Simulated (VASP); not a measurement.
Output of a VASP run:

File OUTCAR:
```
 ion  position               nearest neighbor table
   1  0.000  0.000  0.000-   2 2.57   2 2.57   2 2.57   2 2.57
   2  0.250  0.250  0.250-   1 2.57   1 2.57   1 2.57   1 2.57
  LATTYP: Found a face centered cubic cell.
 ALAT       =     5.9378600000
 Subroutine PRICEL returns:
 Original cell was already a primitive cell.
 Subroutine GETGRP returns: Found 24 space group operations
The static configuration has the point symmetry T_d .
The dynamic configuration has the point symmetry T_d .
 Subroutine INISYM returns: Found 24 space group operations
 Subroutine IBZKPT returns following result:
 Found     20 irreducible k-points:

 Following reciprocal coordinates:
            Coordinates               Weight
  0.000000  0.000000  0.000000      1.000000
  0.142857  0.000000  0.000000      8.000000
  0.285714  0.000000  0.000000      8.000000
  0.428571  0.000000  0.000000      8.000000
  0.142857  0.142857  0.000000      6.000000
  0.285714  0.142857  0.000000     24.000000
  0.428571  0.142857  0.000000     24.000000
 -0.428571  0.142857  0.000000     24.000000
 -0.285714  0.142857  0.000000     24.000000
 -0.142857  0.142857  0.000000     12.000000
  0.285714  0.285714  0.000000      6.000000
  0.428571  0.285714  0.000000     24.000000
 -0.428571  0.285714  0.000000     24.000000
 -0.285714  0.285714  0.000000     12.000000
  0.428571  0.428571  0.000000      6.000000
 -0.428571  0.428571  0.000000     12.000000
  0.428571  0.285714  0.142857     24.000000
 -0.428571  0.285714  0.142857     48.000000
 -0.428571  0.428571  0.142857     24.000000
 -0.285714  0.428571  0.142857     24.000000
   k-points           NKPTS =     20   k-points in BZ     NKDIM =     20   number of bands    NBANDS=      8
   number of dos      NEDOS =    301   number of ions     NIONS =      2
   total plane-waves  NPLWV =  21952
   dimension x,y,z NGX =    28 NGY =   28 NGZ =   28
   dimension x,y,z NGXF=    56 NGYF=   56 NGZF=   56
   ions per type =               1   1
   PREC   = accura    normal or accurate (medium, high low for compatibility)
   ISTART =      0    job   : 0-new  1-cont  2-samecut
   ICHARG =      2    charge: 1-file 2-atom 10-const
   ISPIN  =      1    spin polarized calculation?
   LNONCOLLINEAR =      F non collinear calculations
   LSORBIT =      F    spin-orbit coupling
   INIWAV =      1    electr: 0-lowe 1-rand  2-diag
   ENCUT  =  400.0 eV  29.40 Ry    5.42 a.u.   6.85  6.85  6.85*2*pi/ulx,y,z
   NELM   =    100;   NELMIN=  2; NELMDL= -5     # of ELM steps
   EDIFF  = 0.1E-05   stopping-criterion for ELM
   LREAL  =      F    real-space projection
   NLSPLINE    = F    spline interpolate recip. space projectors
   LMAXMIX     =    4 max onsite mixed and CHGCAR
   VOSKOWN=      0    Vosko Wilk Nusair interpolation
   EDIFFG = -.1E-01   stopping-criterion for IOM
   NSW    =     60    number of steps for IOM
   NBLOCK =      1;   KBLOCK =     60    inner block; outer block
   IBRION =      2    ionic relax: 0-MD 1-quasi-New 2-CG
   NFREE  =      1    steps in history (QN), initial steepest desc. (CG)
   ISIF   =      3    stress and relaxation
   ISYM   =      2    0-nonsym 1-usesym 2-fastsym
   TEIN   =    0.0    initial temperature
   TEBEG  =    0.0;   TEEND  =   0.0 temperature during run
   SMASS  =  -3.00    Nose mass-parameter (am)
   PSTRESS=    0.0 pullay stress
   NELECT =       8.0000    total number of electrons
   EFERMI =   0.00;   METHOD = LEGACY
   ISMEAR =     0;   SIGMA  =   0.05  broadening in eV -4-tet -1-fermi 0-gaus
   IALGO  =     38    algorithm
   LDIAG  =      T    sub-space diagonalisation (order eigenvalues)
   IMIX   =      4    mixing-type and parameters
     AMIX     =   0.40;   BMIX     =  1.00
     AMIX_MAG =   1.60;   BMIX_MAG =  1.00
     AMIN     =   0.10
   GGA     = CA    functional components
   VOSKOWN =     0    Vosko Wilk Nusair interpolation
   LHFCALC =     F    Hartree Fock is set to
   LHFONE  =     F    Hartree Fock one center treatment
...
```

**OSZICAR**
```
       N       E                     dE             d eps       ncg     rms          rms(c)
DAV:   1     0.219001068281E+02    0.21900E+02   -0.29651E+03   320   0.621E+02
DAV:   2    -0.764360467205E+01   -0.29544E+02   -0.28943E+02   400   0.958E+01
DAV:   3    -0.886306248168E+01   -0.12195E+01   -0.12195E+01   400   0.267E+01
DAV:   4    -0.886837124170E+01   -0.53088E-02   -0.53088E-02   488   0.197E+00
DAV:   5    -0.886837390216E+01   -0.26605E-05   -0.26605E-05   432   0.441E-02    0.304E+00
DAV:   6    -0.851289377442E+01    0.35548E+00   -0.86868E-01   336   0.408E+00    0.182E+00
DAV:   7    -0.846235462137E+01    0.50539E-01   -0.24996E-01   376   0.227E+00    0.989E-01
DAV:   8    -0.845973907896E+01    0.26155E-02   -0.83384E-03   376   0.616E-01    0.299E-01
DAV:   9    -0.845956204343E+01    0.17704E-03   -0.39957E-04   392   0.110E-01    0.164E-01
DAV:  10    -0.845957006754E+01   -0.80241E-05   -0.16974E-04   368   0.658E-02    0.116E-02
DAV:  11    -0.845957079210E+01   -0.72456E-06   -0.13873E-06   392   0.949E-03
   1 F= -.84595708E+01 E0= -.84595708E+01  d E =-.845957E+01
       N       E                     dE             d eps       ncg     rms          rms(c)
DAV:   1    -0.852214151459E+01   -0.62571E-01   -0.10221E+00   328   0.597E+00    0.121E+00
DAV:   2    -0.847666755165E+01    0.45474E-01   -0.12172E-01   344   0.168E+00    0.397E-01
DAV:   3    -0.847047468946E+01    0.61929E-02   -0.30455E-02   360   0.893E-01    0.253E-01
DAV:   4    -0.847018702898E+01    0.28766E-03   -0.27367E-04   360   0.131E-01    0.163E-01
DAV:   5    -0.847004122077E+01    0.14581E-03   -0.12862E-04   320   0.854E-02    0.263E-02
DAV:   6    -0.847004080865E+01    0.41213E-06   -0.10455E-06   432   0.825E-03
   2 F= -.84700408E+01 E0= -.84700408E+01  d E =-.104700E-01
       N       E                     dE             d eps       ncg     rms          rms(c)
DAV:   1    -0.847126112642E+01   -0.12199E-02   -0.18630E-02   320   0.794E-01    0.156E-01
DAV:   2    -0.847042201647E+01    0.83911E-03   -0.22756E-03   336   0.231E-01    0.525E-02
DAV:   3    -0.847030850782E+01    0.11351E-03   -0.56444E-04   352   0.121E-01    0.322E-02
DAV:   4    -0.847030337657E+01    0.51312E-05   -0.48174E-06   368   0.174E-02    0.212E-02
DAV:   5    -0.847030063937E+01    0.27372E-05   -0.23121E-06   320   0.115E-02    0.361E-03
DAV:   6    -0.847030063269E+01    0.66777E-08   -0.19049E-08   184   0.112E-03
   3 F= -.84703006E+01 E0= -.84703006E+01  d E =-.107298E-01
```

### OUTCAR
```
------------------------ aborting loop because EDIFF is reached ----------------------------------------
  FORCE on cell =-STRESS in cart. coord.  units (eV):
  Direction    XX          YY          ZZ          XY          YZ          ZX
  --------------------------------------------------------------------------------------
  Total       -0.0031858     -0.0031858     -0.0031858      0.0000000      0.0000000      0.0000000
  in kB       -0.1011589     -0.1011589     -0.1011589      0.0000000      0.0000000      0.0000000
  external PRESSURE =      -0.1011589 kB  Pullay stress =       0.0000000 kB
  volume of cell :       50.46
      direct lattice vectors                 reciprocal lattice vectors
    -0.000000000  2.932912059  2.932912059    -0.170479029  0.170479029  0.170479029
     2.932912059 -0.000000000  2.932912059     0.170479029 -0.170479029  0.170479029
     2.932912059  2.932912059 -0.000000000     0.170479029  0.170479029 -0.170479029
 POSITION                                       TOTAL-FORCE (eV/Angst)
 -----------------------------------------------------------------------------------
      0.00000      0.00000      0.00000         0.000000      0.000000      0.000000
      1.46646      1.46646      1.46646        -0.000000     -0.000000     -0.000000
 -----------------------------------------------------------------------------------
    total drift:                               -0.000000     -0.000000     -0.000000
  FREE ENERGIE OF THE ION-ELECTRON SYSTEM (eV)
  ---------------------------------------------------
  free  energy   TOTEN  =        -8.4703006327 eV

  energy  without entropy=       -8.4703006327  energy(sigma->0) =       -8.47030063

 reached required accuracy - stopping structural energy minimisation
```
(Selected blocks of OUTCAR.)

**POSCAR**
```
MgSe
1
    0.0000000000     2.9689300000     2.9689300000
    2.9689300000     0.0000000000     2.9689300000
    2.9689300000     2.9689300000     0.0000000000
Mg Se
1 1
Direct
  0.0000000000   0.0000000000   0.0000000000
  0.2500000000   0.2500000000   0.2500000000
```

### Question
Reconstruct the remaining input files.

### Answer
This is not unique; one that fits is the input of the run itself, LDA (Ceperley-Alder, Perdew-Zunger), plane waves, VASP's LDA PAW potentials (set 64).

### INCAR
```
! general
SYSTEM   =  MgSe
PREC     =  Accurate
ENCUT    =  400   ! plane-wave cut-off (eV)
LREAL    =  .FALSE.   ! projection in real space or not
LASPH    =  .TRUE.   ! aspherical one-centre terms

! electronic loop
EDIFF    =  1E-6   ! SCF stop (eV)
NELM     =  100   ! most electronic steps
ALGO     =  Normal   ! blocked Davidson
LMAXMIX  =  4   ! l cut-off of mixed one-centre charges

! smearing
ISMEAR   =  0
SIGMA    =  0.05

! ions
IBRION   =  2
NSW      =  60
ISIF     =  3   ! ions, shape and volume
EDIFFG   =  -0.01

! output
LWAVE    =  .FALSE.
LCHARG   =  .FALSE.
```

KPOINTS:
```
Automatic mesh
0
Gamma
7 7 7
0 0 0
```

POTCAR, in this order: Mg Se (LDA.64 set). Program: vasp_std.

Energy and stress use the plane-wave basis of the starting cell.

The structure comes from a computed database's MgSe entry (F-43m); how it stands against other phases isn't given here. This run relaxes it. Symmetry was kept, so distortions that lower it aren't found.
